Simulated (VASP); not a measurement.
A cell of TlCl (CsCl type) near equilibrium:

```yaml
crystal:
  lattice:
    - [3.76766, 0.00000, 0.00000]
    - [0.00000, 3.76766, 0.00000]
    - [0.00000, 0.00000, 3.76766]
  atoms:
    - { symbol: Tl, position: [0.00000, 0.00000, 0.00000] }
    - { symbol: Cl, position: [0.50000, 0.50000, 0.50000] }
```

Method: PBEsol GGA, VASP's PBE PAW potentials (set 64) (plane waves; VASP).

Unless said otherwise, spin-orbit coupling is left out, though it shifts the bands of the heavy elements here.

```tsv
run	ΔE (meV/atom)	σxx	σyy	σzz	largest shear component, with its sign (GPa)	gap (eV)
as it is	0.0	-0.02	-0.02	-0.02	0.00	1.80
after one change	1.1	0.32	0.32	0.73	0.00	1.68
```
Stress is in GPa, positive when the cell is compressed; gaps are those on the k-mesh, and 0.00 means metallic.

Q: Which change was made?
A. isotropic strain of +3.0 %
B. uniaxial strain of -1.5 % along z
C. biaxial strain of -4.0 % in the xy plane
D. uniaxial strain of -1.0 % along x

A: B, uniaxial strain of -1.5 % along z

The compound is TlCl in the CsCl type structure.
